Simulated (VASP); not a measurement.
Data:

```
CELL_PARAMETERS angstrom
      3.72830     0.00000     0.00000
      0.00000     3.72830     0.00000
      0.00000     0.00000     3.72830
ATOMIC_POSITIONS crystal
  Y  0.00000 0.00000 0.00000
  Te 0.50000 0.50000 0.50000
```

Method: PBEsol GGA, VASP's PBE PAW potentials (set 64) (plane waves; VASP 6.6.1). Run with 400 eV cut-off, 11×11×11 Γ-centred mesh, tetrahedra with Blöchl corrections, potentials Y_sv Te.

Unless said otherwise, spin-orbit coupling is left out, though it shifts the bands of the heavy elements here.

Problem. Tabulate the total density of states (states/eV per cell) against energy (eV; zero at the valence-band maximum or, without a gap, the Fermi level).

Solution. 
```
E (eV) | DOS (states/eV)
    -9.99 |  0.00
    -9.46 |  0.00
    -8.93 |  0.00
    -8.29 |  0.00
    -7.75 |  0.00
    -7.22 |  0.00
    -6.58 |  0.00
    -6.04 | ## 0.24
    -5.51 | ###### 0.63
    -4.97 | ###################### 2.45
    -4.44 | ############# 1.46
    -3.80 | ########### 1.24
    -3.26 | ########## 1.08
    -2.73 | ######### 1.03
    -2.09 | ############ 1.36
    -1.55 | ######### 0.96
    -1.02 | ## 0.26
    -0.49 | ####### 0.78
     0.05 | ###################### 2.42
     0.69 | ###### 0.63
     1.22 | ############ 1.28
     1.76 | ############################## 3.30
     2.40 | #################### 2.25
     2.93 | ############# 1.48
     3.47 | ############ 1.36
```
Within 2 eV below the Fermi level the largest weight inside VASP's projection spheres is Y d, then Te p.

The structure was generated: YTe was put into the CsCl type type (Pm-3m), which need not be its known phase. It was relaxed first, which changed the volume by -33 %. The electron count is odd and the run is not spin-polarised, which forces a metal.
